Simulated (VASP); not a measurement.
Computed with PBE GGA, VASP's PBE PAW potentials (set 64) (plane waves; VASP).

A VASP calculation is set up with these files.

### KPOINTS
```
Automatic
0
G
  11 11 1
0 0 0
```

INCAR:
```
! general
SYSTEM   =  Mo(110) slab
PREC     =  Normal
ENCUT    =  400
LREAL    =  F   ! projection in real space or not
LASPH    =  T   ! aspherical one-centre terms

! electronic loop
EDIFF    =  1E-5
NELM     =  100
NELMIN   =  4
ALGO     =  Normal
LMAXMIX  =  4   ! l cut-off of mixed one-centre charges

! smearing
ISMEAR   =  1
SIGMA    =  0.1   ! width (eV)

! functional
GGA      =  PE   ! PBE

! ions
IBRION   =  2   ! conjugate gradients
NSW      =  50
ISIF     =  2   ! forces and stress, cell fixed
EDIFFG   =  -0.03

! output
LWAVE    =  T
LCHARG   =  F

! other
LDIPOL   =  T
IDIPOL   =  3
DIPOL    =  0.5 0.5 0.5
```

POSCAR:
```
Mo(110) slab
1
    2.7401252014     0.0000000000    -0.0000000000
   -0.9133754019     2.5834146048    -0.0000000000
    0.0000000000     0.0000000000    30.7279018996
Mo
7
Direct
  0.5000000000   0.5000000000   0.2815700000
  0.0000000000   0.0000000000   0.3543800000
  0.5000000000   0.5000000000   0.4271900000
  0.0000000000   0.0000000000   0.5000000000
  0.5000000000   0.5000000000   0.5728100000
  0.0000000000   0.0000000000   0.6456200000
  0.5000000000   0.5000000000   0.7184300000
```

POTCAR, in this order: Mo_sv (PBE.64 set). Program: vasp_std.

Output

### OSZICAR
```
...
DAV:   2    -0.740493620804E+02   -0.28115E-01   -0.29417E-01  4476   0.307E+00    0.318E-01
DAV:   3    -0.740763630448E+02   -0.27001E-01   -0.18403E-01  5782   0.212E+00    0.802E-01
DAV:   4    -0.740485712616E+02    0.27792E-01   -0.13368E-01  5876   0.190E+00    0.178E-01
DAV:   5    -0.740489990523E+02   -0.42779E-03   -0.62590E-03  5316   0.440E-01    0.182E-01
DAV:   6    -0.740486300289E+02    0.36902E-03   -0.24503E-03  5398   0.330E-01    0.691E-02
DAV:   7    -0.740486456037E+02   -0.15575E-04   -0.66653E-04  5446   0.157E-01    0.468E-02
DAV:   8    -0.740485806916E+02    0.64912E-04   -0.39679E-04  4520   0.120E-01    0.108E-02
DAV:   9    -0.740485810055E+02   -0.31391E-06   -0.27237E-05  3814   0.266E-02
   3 F= -.74048581E+02 E0= -.74048811E+02  d E =-.691681E-01
       N       E                     dE             d eps       ncg     rms          rms(c)
DAV:   1    -0.740452774921E+02    0.33032E-02   -0.27040E+00  4176   0.105E+01    0.343E-01
DAV:   2    -0.740534336939E+02   -0.81562E-02   -0.86179E-02  4808   0.177E+00    0.204E-01
DAV:   3    -0.740549929499E+02   -0.15593E-02   -0.24249E-02  5594   0.921E-01    0.233E-01
DAV:   4    -0.740542842601E+02    0.70869E-03   -0.25605E-02  5768   0.843E-01    0.190E-01
DAV:   5    -0.740529203917E+02    0.13639E-02   -0.86094E-03  5610   0.470E-01    0.963E-02
DAV:   6    -0.740528446939E+02    0.75698E-04   -0.57233E-04  5318   0.149E-01    0.223E-02
DAV:   7    -0.740528470265E+02   -0.23326E-05   -0.71692E-05  4548   0.479E-02
   4 F= -.74052847E+02 E0= -.74052961E+02  d E =-.426602E-02
       N       E                     dE             d eps       ncg     rms          rms(c)
DAV:   1    -0.740516712641E+02    0.11734E-02   -0.64106E-01  4178   0.513E+00    0.169E-01
DAV:   2    -0.740536027685E+02   -0.19315E-02   -0.20329E-02  4792   0.860E-01    0.988E-02
DAV:   3    -0.740540517683E+02   -0.44900E-03   -0.62190E-03  5594   0.454E-01    0.120E-01
DAV:   4    -0.740537901198E+02    0.26165E-03   -0.64311E-03  5788   0.420E-01    0.916E-02
DAV:   5    -0.740534881443E+02    0.30198E-03   -0.19508E-03  5284   0.229E-01    0.472E-02
DAV:   6    -0.740534711155E+02    0.17029E-04   -0.13177E-04  4740   0.720E-02    0.112E-02
DAV:   7    -0.740534711819E+02   -0.66450E-07   -0.12315E-05  3206   0.210E-02
   5 F= -.74053471E+02 E0= -.74053535E+02  d E =-.489018E-02
       N       E                     dE             d eps       ncg     rms          rms(c)
DAV:   1    -0.740534480750E+02    0.23040E-04   -0.11836E-02  4200   0.696E-01    0.234E-02
DAV:   2    -0.740534842905E+02   -0.36216E-04   -0.37741E-04  4824   0.118E-01    0.133E-02
DAV:   3    -0.740534965223E+02   -0.12232E-04   -0.14208E-04  4304   0.672E-02    0.183E-02
DAV:   4    -0.740534864783E+02    0.10044E-04   -0.12571E-04  3888   0.597E-02    0.115E-02
DAV:   5    -0.740534821949E+02    0.42834E-05   -0.28041E-05  3520   0.296E-02
   6 F= -.74053482E+02 E0= -.74053538E+02  d E =-.490119E-02
       N       E                     dE             d eps       ncg     rms          rms(c)
DAV:   1    -0.740531547419E+02    0.33174E-03   -0.32404E-01  4180   0.367E+00    0.910E-02
DAV:   2    -0.740543100169E+02   -0.11553E-02   -0.10876E-02  4476   0.607E-01    0.710E-02
DAV:   3    -0.740546101209E+02   -0.30010E-03   -0.53280E-03  5720   0.385E-01    0.102E-01
DAV:   4    -0.740541364754E+02    0.47365E-03   -0.20083E-03  5624   0.236E-01    0.245E-02
DAV:   5    -0.740541567879E+02   -0.20312E-04   -0.15205E-04  4754   0.691E-02    0.266E-02
DAV:   6    -0.740541439148E+02    0.12873E-04   -0.92648E-05  4406   0.603E-02    0.826E-03
DAV:   7    -0.740541434705E+02    0.44432E-06   -0.83936E-06  2904   0.197E-02
   7 F= -.74054143E+02 E0= -.74054162E+02  d E =-.661276E-03
       N       E                     dE             d eps       ncg     rms          rms(c)
DAV:   1    -0.740465991329E+02    0.75448E-02   -0.29132E+00  4176   0.110E+01    0.273E-01
DAV:   2    -0.740571611248E+02   -0.10562E-01   -0.98676E-02  4520   0.183E+00    0.221E-01
DAV:   3    -0.740595893828E+02   -0.24283E-02   -0.48485E-02  5696   0.119E+00    0.301E-01
DAV:   4    -0.740554466574E+02    0.41427E-02   -0.17151E-02  5856   0.692E-01    0.748E-02
DAV:   5    -0.740556328358E+02   -0.18618E-03   -0.15207E-03  5412   0.221E-01    0.839E-02
DAV:   6    -0.740554989889E+02    0.13385E-03   -0.91632E-04  5438   0.188E-01    0.256E-02
DAV:   7    -0.740554964370E+02    0.25519E-05   -0.90627E-05  4278   0.596E-02
   8 F= -.74055496E+02 E0= -.74055398E+02  d E =-.201424E-02
       N       E                     dE             d eps       ncg     rms          rms(c)
DAV:   1    -0.740193650503E+02    0.36134E-01   -0.11644E+01  4176   0.220E+01    0.551E-01
DAV:   2    -0.740628057098E+02   -0.43441E-01   -0.40246E-01  4540   0.370E+00    0.464E-01
DAV:   3    -0.740715708212E+02   -0.87651E-02   -0.19669E-01  5672   0.249E+00    0.601E-01
DAV:   4    -0.740552123179E+02    0.16359E-01   -0.66516E-02  5856   0.131E+00    0.148E-01
DAV:   5    -0.740558458589E+02   -0.63354E-03   -0.52233E-03  5414   0.409E-01    0.151E-01
DAV:   6    -0.740554338340E+02    0.41202E-03   -0.30342E-03  5368   0.344E-01    0.551E-02
DAV:   7    -0.740554150788E+02    0.18755E-04   -0.39481E-04  5214   0.127E-01    0.178E-02
DAV:   8    -0.740554143539E+02    0.72490E-06   -0.70046E-05  4468   0.425E-02
   9 F= -.74055414E+02 E0= -.74055067E+02  d E =-.193216E-02
       N       E                     dE             d eps       ncg     rms          rms(c)
DAV:   1    -0.740469106536E+02    0.85044E-02   -0.29467E+00  4176   0.111E+01    0.279E-01
DAV:   2    -0.740572844917E+02   -0.10374E-01   -0.98286E-02  4384   0.183E+00    0.208E-01
DAV:   3    -0.740606143989E+02   -0.33299E-02   -0.47748E-02  5728   0.113E+00    0.329E-01
DAV:   4    -0.740559042299E+02    0.47102E-02   -0.21096E-02  5882   0.802E-01    0.791E-02
DAV:   5    -0.740560557510E+02   -0.15152E-03   -0.17627E-03  5398   0.236E-01    0.880E-02
DAV:   6    -0.740559335118E+02    0.12224E-03   -0.90255E-04  5490   0.187E-01    0.240E-02
DAV:   7    -0.740559438506E+02   -0.10339E-04   -0.17095E-04  4616   0.748E-02    0.247E-02
DAV:   8    -0.740559303762E+02    0.13474E-04   -0.61890E-05  4210   0.508E-02    0.536E-03
DAV:   9    -0.740559307650E+02   -0.38881E-06   -0.49376E-06  2822   0.122E-02
  10 F= -.74055931E+02 E0= -.74055710E+02  d E =-.244857E-02
       N       E                     dE             d eps       ncg     rms          rms(c)
DAV:   1    -0.740555991742E+02    0.33120E-03   -0.26180E-01  4176   0.328E+00    0.785E-02
DAV:   2    -0.740564048870E+02   -0.80571E-03   -0.81622E-03  4212   0.516E-01    0.535E-02
DAV:   3    -0.740566953068E+02   -0.29042E-03   -0.26999E-03  5806   0.274E-01    0.857E-02
DAV:   4    -0.740563696736E+02    0.32563E-03   -0.16212E-03  5258   0.210E-01    0.255E-02
DAV:   5    -0.740563809699E+02   -0.11296E-04   -0.12218E-04  4426   0.660E-02    0.251E-02
DAV:   6    -0.740563732754E+02    0.76945E-05   -0.59181E-05  4236   0.507E-02
  11 F= -.74056373E+02 E0= -.74056126E+02  d E =-.442510E-03
       N       E                     dE             d eps       ncg     rms          rms(c)
DAV:   1    -0.740546519861E+02    0.17290E-02   -0.71838E-01  4176   0.544E+00    0.131E-01
DAV:   2    -0.740568927843E+02   -0.22408E-02   -0.22508E-02  4248   0.858E-01    0.916E-02
DAV:   3    -0.740576950401E+02   -0.80226E-03   -0.79286E-03  5800   0.474E-01    0.144E-01
DAV:   4    -0.740567698725E+02    0.92517E-03   -0.45283E-03  5930   0.352E-01    0.423E-02
DAV:   5    -0.740567995655E+02   -0.29693E-04   -0.32800E-04  5012   0.108E-01    0.414E-02
DAV:   6    -0.740567795207E+02    0.20045E-04   -0.16338E-04  4566   0.835E-02    0.909E-03
DAV:   7    -0.740567798877E+02   -0.36705E-06   -0.13325E-05  3038   0.242E-02
  12 F= -.74056780E+02 E0= -.74056495E+02  d E =-.849123E-03
```

### OUTCAR
```
------------------------ aborting loop because EDIFF is reached ----------------------------------------
  FORCE on cell =-STRESS in cart. coord.  units (eV):
  Direction    XX          YY          ZZ          XY          YZ          ZX
  --------------------------------------------------------------------------------------
  Total       -3.3994017     -3.5698014     -0.8800280     -0.2409818      0.0000000      0.0000000
  in kB      -25.0389232    -26.2940337     -6.4820090     -1.7749961      0.0000000      0.0000000
  external PRESSURE =     -19.2716553 kB  Pullay stress =       0.0000000 kB
  volume of cell :      217.52
      direct lattice vectors                 reciprocal lattice vectors
     2.740125201  0.000000000  0.000000000     0.364946828  0.129028246  0.000000000
    -0.913375402  2.583414605  0.000000000     0.000000000  0.387084597  0.000000000
     0.000000000  0.000000000 30.727901900     0.000000000  0.000000000  0.032543712
 POSITION                                       TOTAL-FORCE (eV/Angst)
 -----------------------------------------------------------------------------------
      0.91337      1.29171      8.74171         0.000000     -0.000000      0.028093
     -0.00000      0.00000     10.87499         0.000000      0.000000     -0.019976
      0.91337      1.29171     13.12492        -0.000000      0.000000     -0.013382
      2.74013      0.00000     15.36395        -0.000000      0.000000     -0.000000
      0.91337      1.29171     17.60298         0.000000     -0.000000      0.013382
      0.00000      0.00000     19.85291         0.000000     -0.000000      0.019976
      0.91337      1.29171     21.98619        -0.000000      0.000000     -0.028093
 -----------------------------------------------------------------------------------
    total drift:                                0.000000      0.000000     -0.000000
  FREE ENERGIE OF THE ION-ELECTRON SYSTEM (eV)
  ---------------------------------------------------
  free  energy   TOTEN  =       -74.0567798877 eV

  energy  without entropy=      -74.0559240891  energy(sigma->0) =      -74.05649462

 reached required accuracy - stopping structural energy minimisation
```
(Selected blocks of OUTCAR.)

### CONTCAR
```
Mo(110) slab
   1.00000000000000
     2.7401252014000002    0.0000000000000000    0.0000000000000000
    -0.9133754019000000    2.5834146048000002    0.0000000000000000
     0.0000000000000000    0.0000000000000000   30.7279018995999991
  Mo
     7
Direct
     0.5000000000000000    0.5000000000000000    0.2844876386092692
     0.0000000000000000    0.0000000000000000    0.3539125942952908
     0.5000000000000000    0.5000000000000000    0.4271337040486637
     1.0000000000000000    0.0000000000000000    0.5000000000000000
     0.5000000000000000    0.5000000000000000    0.5728662959513363
     0.0000000000000000    0.0000000000000000    0.6460874057047091
     0.5000000000000000    0.5000000000000000    0.7155123613907309
```

**OUTCAR**
```
 val. band max:        4.1770596805   @ k =   0.1818   0.1818   0.0000

 cond. band min:       4.1981478845   @ k =   0.1818   0.1818   0.0000


 Fermi energy:         4.1841185116

 k-point     1 :       0.0000    0.0000    0.0000
  band No.  band energies     occupation
      1     -57.0961      2.00000
      2     -57.0833      2.00000
      3     -57.0192      2.00000
      4     -56.9314      2.00000
      5     -56.8646      2.00000
      6     -56.7919      2.00000
      7     -56.7905      2.00000
      8     -31.7103      2.00000
      9     -31.6098      2.00000
     10     -31.3792      2.00000
     11     -31.0552      2.00000
     12     -30.8217      2.00000
     13     -30.7977      2.00000
     14     -30.7572      2.00000
     15     -30.6946      2.00000
     16     -30.5567      2.00000
     17     -30.5415      2.00000
     18     -30.4677      2.00000
     19     -30.4675      2.00000
     20     -30.4402      2.00000
     21     -30.4269      2.00000
     22     -30.3889      2.00000
     23     -30.3824      2.00000
     24     -30.3808      2.00000
     25     -30.3392      2.00000
     26     -30.3347      2.00000
     27     -30.2225      2.00000
     28     -30.2225      2.00000
     29      -2.8380      2.00000
     30      -2.3517      2.00000
     31      -1.5933      2.00000
     32      -1.0184      2.00000
     33      -0.9674      2.00000
     34      -0.8097      2.00000
     35      -0.6941      2.00000
     36       0.8706      2.00000
     37       0.9997      2.00000
     38       1.3469      2.00000
     39       1.8281      2.00000
     40       2.3042      2.00000
     41       2.6090      2.00000
     42       2.6318      2.00000
     43       2.7531      2.00000
     44       2.8012      2.00000
     45       2.8800      2.00000
     46       2.9192      2.00000
     47       2.9558      2.00000
     48       3.0530      2.00000
     49       3.3377      2.00000
     50       4.0274      2.04913
     51       4.1520      1.51415
...
```

The cell is a thin slab with vacuum, built from Mo (bcc): (110) face.
